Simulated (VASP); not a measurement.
Calculation: PBE GGA, VASP's PBE PAW potentials (set 64) (plane waves; VASP).

A VASP calculation is set up with these files.

KPOINTS:
```
Automatic mesh
0
Gamma
6 6 3
0 0 0
```

**INCAR**
```
# general
SYSTEM   =  ZrSe2
PREC     =  Accurate
ENCUT    =  400
LREAL    =  .FALSE.   # projection in real space or not
LASPH    =  .TRUE.   # aspherical one-centre terms

# electronic loop
EDIFF    =  1E-6
NELM     =  100   # most electronic steps
ALGO     =  Fast   # Davidson, then RMM-DIIS
LMAXMIX  =  4

# smearing
ISMEAR   =  0   # Gaussian
SIGMA    =  0.05   # width (eV)

# functional
GGA      =  PE   # PBE

# ions
ISIF     =  2

# output
LWAVE    =  .FALSE.
LCHARG   =  .FALSE.
```

POSCAR:
```
ZrSe2
1
    1.9227000000    -3.3302140000     0.0000000000
    1.9227000000     3.3302140000     0.0000000000
    0.0000000000     0.0000000000     6.2628000000
Zr Se
1 2
Direct
  0.0000000000   0.0000000000   0.0000000000
  0.3333330000   0.6666670000   0.2550000000
  0.6666670000   0.3333330000   0.7450000000
```

POTCAR, in this order: Zr_sv Se (PBE.64 set). Program: vasp_std.

The run wrote:

OSZICAR:
```
       N       E                     dE             d eps       ncg     rms          rms(c)
DAV:   1     0.146034548300E+03    0.14603E+03   -0.10237E+04   544   0.111E+03
DAV:   2    -0.131536634592E+02   -0.15919E+03   -0.15699E+03   736   0.271E+02
DAV:   3    -0.211841637891E+02   -0.80305E+01   -0.80217E+01   944   0.569E+01
DAV:   4    -0.213376524774E+02   -0.15349E+00   -0.15347E+00   768   0.703E+00
DAV:   5    -0.213409649878E+02   -0.33125E-02   -0.33124E-02   832   0.717E-01    0.124E+01
RMM:   6    -0.195155022394E+02    0.18255E+01   -0.49999E+00   625   0.116E+01    0.495E+00
RMM:   7    -0.195576159551E+02   -0.42114E-01   -0.16264E+00   749   0.571E+00    0.216E+00
RMM:   8    -0.195760562438E+02   -0.18440E-01   -0.45545E-01   689   0.380E+00    0.131E+00
RMM:   9    -0.195459062885E+02    0.30150E-01   -0.31464E-01   750   0.307E+00    0.695E-01
RMM:  10    -0.195433161971E+02    0.25901E-02   -0.69677E-02   812   0.150E+00    0.305E-01
RMM:  11    -0.195457162138E+02   -0.24000E-02   -0.28655E-02   891   0.715E-01    0.239E-01
RMM:  12    -0.195459426838E+02   -0.22647E-03   -0.71717E-03   836   0.537E-01    0.735E-02
RMM:  13    -0.195462593038E+02   -0.31662E-03   -0.33334E-03   867   0.255E-01    0.545E-02
RMM:  14    -0.195463874666E+02   -0.12816E-03   -0.12412E-03   929   0.142E-01    0.580E-02
RMM:  15    -0.195464389439E+02   -0.51477E-04   -0.50929E-04   880   0.956E-02    0.801E-02
RMM:  16    -0.195464559721E+02   -0.17028E-04   -0.17638E-04   892   0.585E-02    0.706E-02
RMM:  17    -0.195464622220E+02   -0.62499E-05   -0.75701E-05   862   0.478E-02    0.455E-02
RMM:  18    -0.195464796050E+02   -0.17383E-04   -0.16691E-04   931   0.110E-01    0.112E-01
RMM:  19    -0.195464805759E+02   -0.97088E-06   -0.13861E-05   732   0.241E-02    0.107E-01
RMM:  20    -0.195464716373E+02    0.89386E-05   -0.19173E-05   775   0.363E-02    0.569E-02
RMM:  21    -0.195464687397E+02    0.28976E-05   -0.10229E-05   751   0.234E-02    0.385E-02
RMM:  22    -0.195464661280E+02    0.26117E-05   -0.86229E-06   727   0.210E-02    0.150E-02
RMM:  23    -0.195464655081E+02    0.61995E-06   -0.22085E-06   515   0.117E-02
   1 F= -.19546466E+02 E0= -.19546466E+02  d E =-.130712E-09
```

File OUTCAR:
```
------------------------ aborting loop because EDIFF is reached ----------------------------------------
  FORCE on cell =-STRESS in cart. coord.  units (eV):
  Direction    XX          YY          ZZ          XY          YZ          ZX
  --------------------------------------------------------------------------------------
  Total       -1.1484127     -1.1484127     -0.6589320      0.0000000      0.0000000      0.0000000
  in kB      -22.9417411    -22.9417399    -13.1634269      0.0000000      0.0000000      0.0000000
  external PRESSURE =     -19.6823026 kB  Pullay stress =       0.0000000 kB
  volume of cell :       80.20
      direct lattice vectors                 reciprocal lattice vectors
     1.922700000 -3.330214000  0.000000000     0.260050970 -0.150140501  0.000000000
     1.922700000  3.330214000  0.000000000     0.260050970  0.150140501  0.000000000
     0.000000000  0.000000000  6.262800000     0.000000000  0.000000000  0.159672990
  FREE ENERGIE OF THE ION-ELECTRON SYSTEM (eV)
  ---------------------------------------------------
  free  energy   TOTEN  =       -19.5464655081 eV

  energy  without entropy=      -19.5464655079  energy(sigma->0) =      -19.54646551
```
(Selected blocks of OUTCAR.)

The compound is ZrSe2 in the 1T layered structure. The cell was not relaxed at this level. The run is one of a series of settings (ALGO = Fast against the base run), some of them coarse on purpose.
